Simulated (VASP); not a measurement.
Band gaps of CsCl (CsCl type) from VASP (PAW), without and with spin-orbit coupling. Semilocal levels are at their own relaxed cell, hybrids and mBJ at PBE's; 0.00 means no gap at that level. Unless said otherwise, spin-orbit coupling is left out, though it shifts the bands of the heavy elements here.

The cell of the PBE run:

CsCl is taken in the cubic space group Pm-3m (No. 221), the CsCl type structure, Pearson symbol cP2. Cell: a = b = c = 4.2090 Å, α = β = γ = 90.00°. Cs on 1a sees 8 Cl at 3.645 Å (cubic). Cl on 1b is surrounded by 8 Cs at 3.645 Å (cubic). (Neighbours: up to the widest gap in distance over summed covalent radii, below 1.35, at either atom; cation-cation and far metal-metal contacts left out.)

```tsv
level	gap without SOC (eV)	gap with SOC (eV)	shift (eV)
PBE	4.99	(withheld)	(withheld)
PBEsol	5.21	(withheld)	(withheld)
r2SCAN	5.91	5.84	-0.07
```

Complete the blanks.

- PBEsol, gap with SOC (eV): 5.13
- PBEsol, shift (eV): -0.08
- PBE, gap with SOC (eV): 4.92
- PBE, shift (eV): -0.07

Only levels that ran to the end are used. Left out are those held back, those with too coarse a band path, GW runs whose mesh misses a band edge, hybrids' fits of cells that aren't cubic and levels without matching references; a question may draw on a part of the rest.

The compound is CsCl in the CsCl type structure.
